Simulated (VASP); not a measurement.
Calculation: HSE06 screened hybrid, VASP's PBE PAW potentials (set 64) (plane waves; VASP).

VASP input:

KPOINTS:
```
Automatic mesh
0
Gamma
1 1 1
0 0 0
```

**INCAR**
```
ISIF = 0
ISPIN = 2   ! spin-polarised
ENCUT = 400   ! plane-wave cut-off (eV)
LCHARG = F
LWAVE = F
LHFCALC = T
ALGO = Normal
SIGMA = 0.05
ISMEAR = 0
GGA = PE   ! PBE
NELECT = 257.0
PREC = Normal
NELMIN = 4
NELM = 50   ! most electronic steps
AEXX = 0.25
EDIFF = 1E-5   ! SCF stop (eV)
SYSTEM = C32GeSi31
MAGMOM = 64*0.0156
NUPDOWN = 1
ISYM = 0
LMAXMIX = 4   ! l cut-off of mixed one-centre charges
LASPH = T   ! aspherical one-centre terms
LORBIT = 10
LREAL = Auto
PRECFOCK = Fast
HFSCREEN = 0.2   ! 1/Angstrom
```

POSCAR:
```
C32GeSi31
1
    8.7583314355     0.0000000000     0.0000000000
    0.0000000000     8.7583314355     0.0000000000
    0.0000000000     0.0000000000     8.7583314355
Si C Ge
31 32 1
Direct
  0.5006758213   0.0006221343   0.9999595149
  0.7496590657   0.2490883549   0.9997154281
  0.7496072225   0.0006261839   0.2508590235
  0.0006624582   0.0005685375   0.9997037647
  0.2494528728   0.2492286034   0.0001698681
  0.5007712309   0.5003830224   0.0001385579
  0.7497769743   0.7494474987   0.0000398415
  0.2492790969   0.0008723987   0.2509223846
  0.5010645638   0.2479648784   0.2499479018
  0.7508657476   0.5000187823   0.2498365246
  0.5008635942   0.0004685416   0.4998149226
  0.7511561571   0.2480852795   0.4996271402
  0.7498137388   0.0005148321   0.7510976868
  0.0004427108   0.5005118345   0.9999384538
  0.2490251864   0.7495687207   0.9995422354
  0.0010067344   0.2492979088   0.2509442452
  0.2480120392   0.5011288845   0.2495782896
  0.5002525128   0.7507792211   0.2492891178
  0.0005137663   0.0004796635   0.4997169315
  0.2478802166   0.2477993348   0.5003787146
  0.7506735440   0.7506145164   0.5000545614
  0.2493014068   0.0005020611   0.7512216230
  0.5003942802   0.2476629167   0.7525889377
  0.7508982751   0.5009342201   0.7525034677
  0.0003426129   0.7495999233   0.2509579666
  0.0008768607   0.5007158645   0.4999097286
  0.2483134377   0.7509843985   0.4993560503
  0.0006853756   0.2492151833   0.7514030991
  0.2481459178   0.5001081362   0.7527667203
  0.5010345729   0.7508025454   0.7528064543
  0.0009688682   0.7493420857   0.7508688562
  0.6252577488   0.1243229270   0.1248403023
  0.8757244624   0.3746077816   0.1248813012
  0.8759156575   0.1243862308   0.3751502812
  0.1251125749   0.1250125526   0.1254786571
  0.3749808603   0.3748353097   0.1258928960
  0.6253342934   0.6248489929   0.1255819009
  0.8750036861   0.8750479574   0.1255385573
  0.3750604995   0.1249207991   0.3756381692
  0.6303724783   0.3696406972   0.3704900287
  0.8750067325   0.6248986229   0.3755240801
  0.6254697088   0.1248667408   0.6254484674
  0.8752505127   0.3750227605   0.6257444245
  0.8750570958   0.1249084835   0.8753239013
  0.1240353354   0.6253675673   0.1247012154
  0.3746239971   0.8757107062   0.1246142322
  0.1252884534   0.3751522516   0.3754408466
  0.3697678930   0.6304442641   0.3699355183
  0.6250914104   0.8748161213   0.3751209901
  0.1240946472   0.1240414336   0.6256990988
  0.3693770104   0.3691392573   0.6312654071
  0.6302384671   0.6303894895   0.6309397684
  0.8757578427   0.8753749572   0.6253996333
  0.3748250165   0.1241609620   0.8763379596
  0.6252043904   0.3748729910   0.8754311257
  0.8759053699   0.6252635965   0.8760098450
  0.1243403961   0.8757430254   0.3751264519
  0.1256137834   0.6250647725   0.6253800860
  0.3751289899   0.8749261299   0.6257044103
  0.1243943739   0.3748009739   0.8765310847
  0.3751404733   0.6249644495   0.8757500990
  0.6255168869   0.8757139768   0.8763930770
  0.1249541660   0.8748860192   0.8751233969
  0.5002239235   0.5005977323   0.5000947743
```

POTCAR, in this order: Si C Ge (PBE.64 set). Program: vasp_gam. Read from the step before: WAVECAR.

The resulting files:

### OSZICAR
```
       N       E                     dE             d eps       ncg     rms          rms(c)
DAV:   1    -0.544172541569E+03   -0.54417E+03   -0.10083E+01   644   0.795E+00    0.148E+01
DAV:   2    -0.544237931425E+03   -0.65390E-01   -0.26592E-01   710   0.115E+00    0.107E+01
DAV:   3    -0.544221166677E+03    0.16765E-01   -0.97845E-03   726   0.236E-01    0.628E+00
DAV:   4    -0.544215064325E+03    0.61024E-02   -0.29981E-03   727   0.117E-01    0.361E+00
DAV:   5    -0.544213142779E+03    0.19215E-02   -0.10084E-03   712   0.669E-02    0.206E+00
DAV:   6    -0.544212529671E+03    0.61311E-03   -0.26468E-04   720   0.369E-02    0.117E+00
DAV:   7    -0.544212328042E+03    0.20163E-03   -0.75382E-05   704   0.215E-02    0.663E-01
DAV:   8    -0.544212265802E+03    0.62239E-04   -0.20889E-05   423   0.125E-02    0.384E-01
DAV:   9    -0.544212247630E+03    0.18173E-04   -0.10325E-05   431   0.937E-03    0.216E-01
DAV:  10    -0.544212243298E+03    0.43320E-05   -0.25935E-06   438   0.472E-03
   1 F= -.54421224E+03 E0= -.54421224E+03  d E =-.370538E-12  mag=     1.0000
```

File OUTCAR:
```
------------------------ aborting loop because EDIFF is reached ----------------------------------------
  volume of cell :      671.84
      direct lattice vectors                 reciprocal lattice vectors
     8.758331436  0.000000000  0.000000000     0.114176999  0.000000000  0.000000000
     0.000000000  8.758331436  0.000000000     0.000000000  0.114176999  0.000000000
     0.000000000  0.000000000  8.758331436     0.000000000  0.000000000  0.114176999
  FREE ENERGIE OF THE ION-ELECTRON SYSTEM (eV)
  ---------------------------------------------------
  free  energy   TOTEN  =      -544.2122432979 eV

  energy  without entropy=     -544.2122432979  energy(sigma->0) =     -544.21224330

  exchange ACFDT corr.  =         0.00000000  see jH, gK, PRB 81, 115126

 total charge

# of ion       s       p       d       tot
------------------------------------------
    1        0.709   0.988   0.000   1.697
    2        0.708   0.980   0.000   1.688
    3        0.708   0.980   0.000   1.688
    4        0.708   0.979   0.000   1.687
    5        0.708   0.980   0.000   1.688
    6        0.708   0.979   0.000   1.687
    7        0.708   0.980   0.000   1.688
    8        0.708   0.980   0.000   1.688
    9        0.709   0.985   0.000   1.694
   10        0.709   0.985   0.000   1.694
   11        0.708   0.979   0.000   1.687
   12        0.709   0.984   0.000   1.694
   13        0.708   0.980   0.000   1.688
   14        0.709   0.988   0.000   1.697
   15        0.708   0.980   0.000   1.688
   16        0.708   0.980   0.000   1.688
   17        0.709   0.985   0.000   1.694
   18        0.709   0.985   0.000   1.694
   19        0.709   0.989   0.000   1.698
   20        0.709   0.984   0.000   1.693
   21        0.709   0.985   0.000   1.694
   22        0.708   0.980   0.000   1.688
   23        0.709   0.984   0.000   1.693
   24        0.709   0.985   0.000   1.694
   25        0.708   0.980   0.000   1.688
   26        0.708   0.979   0.000   1.688
   27        0.709   0.985   0.000   1.694
   28        0.708   0.980   0.000   1.688
   29        0.709   0.984   0.000   1.693
   30        0.709   0.985   0.000   1.694
   31        0.708   0.980   0.000   1.689
   32        0.835   1.725   0.000   2.560
   33        0.839   1.709   0.000   2.548
   34        0.835   1.725   0.000   2.560
   35        0.834   1.722   0.000   2.556
   36        0.838   1.702   0.000   2.540
   37        0.834   1.718   0.000   2.552
   38        0.839   1.705   0.000   2.544
   39        0.833   1.718   0.000   2.551
   40        0.836   1.707   0.000   2.543
   41        0.834   1.718   0.000   2.552
   42        0.833   1.718   0.000   2.551
   43        0.838   1.701   0.000   2.540
   44        0.834   1.722   0.000   2.556
   45        0.835   1.725   0.000   2.559
   46        0.839   1.708   0.000   2.548
   47        0.833   1.718   0.000   2.551
   48        0.836   1.708   0.000   2.544
   49        0.834   1.718   0.000   2.551
   50        0.835   1.725   0.000   2.560
   51        0.841   1.691   0.000   2.532
   52        0.836   1.707   0.000   2.543
   53        0.839   1.709   0.000   2.548
   54        0.835   1.725   0.000   2.560
   55        0.833   1.718   0.000   2.551
   56        0.835   1.725   0.000   2.560
   57        0.835   1.725   0.000   2.560
   58        0.833   1.718   0.000   2.551
   59        0.838   1.701   0.000   2.540
   60        0.835   1.725   0.000   2.560
   61        0.833   1.718   0.000   2.551
   62        0.835   1.725   0.000   2.559
   63        0.835   1.722   0.000   2.556
   64        1.053   1.423   0.225   2.701
--------------------------------------------------
tot         49.758  86.780   0.225 136.762

 magnetization (x)

# of ion       s       p       d       tot
------------------------------------------
    1       -0.000   0.003   0.000   0.003
    2        0.000   0.004   0.000   0.004
    3        0.000   0.004   0.000   0.004
    4        0.000   0.004   0.000   0.004
    5        0.000   0.004   0.000   0.004
    6        0.000   0.004   0.000   0.004
    7        0.000   0.004   0.000   0.004
    8        0.000   0.004   0.000   0.004
    9       -0.000   0.003   0.000   0.003
   10        0.000   0.004   0.000   0.004
   11        0.000   0.004   0.000   0.004
   12       -0.000   0.003   0.000   0.003
   13        0.000   0.004   0.000   0.004
   14       -0.000   0.003   0.000   0.003
   15        0.000   0.004   0.000   0.004
   16        0.000   0.004   0.000   0.004
   17       -0.000   0.003   0.000   0.003
   18        0.000   0.004   0.000   0.004
   19       -0.000   0.003   0.000   0.003
   20        0.000   0.004   0.000   0.004
   21        0.000   0.004   0.000   0.004
...
```
(Selected blocks of OUTCAR.)

OUTCAR:
```
 val. band max:        9.0027681795   @ k =   0.0000   0.0000   0.0000

 cond. band min:       9.5784859253   @ k =   0.0000   0.0000   0.0000


 Fermi energy:         9.2495606707

 spin component 1

 k-point     1 :       0.0000    0.0000    0.0000
  band No.  band energies     occupation
      1      -9.6328      1.00000
      2      -7.9466      1.00000
      3      -7.9416      1.00000
      4      -7.9409      1.00000
      5      -7.8756      1.00000
      6      -7.8738      1.00000
      7      -7.8726      1.00000
      8      -6.4282      1.00000
      9      -6.4270      1.00000
     10      -6.4226      1.00000
     11      -6.4014      1.00000
     12      -6.4003      1.00000
     13      -6.3953      1.00000
     14      -6.3939      1.00000
     15      -6.3761      1.00000
     16      -6.3757      1.00000
     17      -6.2912      1.00000
     18      -6.2800      1.00000
     19      -6.2774      1.00000
     20      -5.8525      1.00000
     21      -5.8299      1.00000
     22      -5.8286      1.00000
     23      -5.7126      1.00000
     24      -4.2763      1.00000
     25      -4.2749      1.00000
     26      -4.1915      1.00000
     27      -4.0477      1.00000
     28      -4.0353      1.00000
     29      -4.0338      1.00000
     30      -3.9778      1.00000
     31      -3.9770      1.00000
     32      -3.9629      1.00000
     33      -2.1546      1.00000
     34      -2.0372      1.00000
     35      -1.9966      1.00000
     36      -1.9956      1.00000
     37      -1.2841      1.00000
     38      -1.2324      1.00000
     39      -1.2323      1.00000
     40      -0.4819      1.00000
     41      -0.4206      1.00000
     42      -0.4198      1.00000
     43      -0.4194      1.00000
     44      -0.4168      1.00000
     45      -0.4165      1.00000
     46       0.6264      1.00000
     47       0.6770      1.00000
     48       0.6775      1.00000
     49       0.7347      1.00000
...
```

The cell is charged, with a uniform compensating background. The supercell is sampled at Γ alone, which is coarse: total energies, pressure and levels can be off, energies of defects by several tenths of an eV.

The cell is a supercell with a defect, built from SiC (zinc blende): Ge_Si, charge -1. Ge has as many valence electrons as Si, and the extra electron isn't bound at it: it fills a conduction-band state spread over the whole cell, as the small moments on all sites show. The "val. band max" of 9.00 eV is this electron's level, not the top of the host's valence band, so the distance to the "cond. band min" isn't the band gap. The cell's shape comes from a PBE relaxation.
